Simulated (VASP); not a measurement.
Cost and result of VASP (PAW) for the bulk modulus of Rb (bcc). Static lattice, third-order Birch-Murnaghan fit over five volumes. The cost counts the five points of the equation of state, all on the same mesh and cut-off. With PBEsol it took about 70 core-seconds. Times come from single runs on busy shared machines, so they are rough: good to a factor of about 2.

| level | k-mesh | cut-off (eV) | bulk modulus (GPa) | cost over PBEsol |
|---|---|---|---|---|
| PBEsol | 9×9×9 | 520 | 3.0 | reference |
| PBE-D3 (zero damping) | 9×9×9 | 520 | 3.3 | within a factor of 2 |
| vdW-DF-cx | 9×9×9 | 520 | 2.6 | about 3 times |
| r2SCAN | 9×9×9 | 520 | 2.7 | about 10 times |
| SCAN | 9×9×9 | 520 | 2.7 | (withheld) |

Problem. Complete the blanks.

Solution. 
- SCAN, cost over PBEsol: about 20 times

Left out are levels that failed, ran on another kind of processor or have no fit band path; at most nine are shown.

The compound is Rb in the bcc structure.
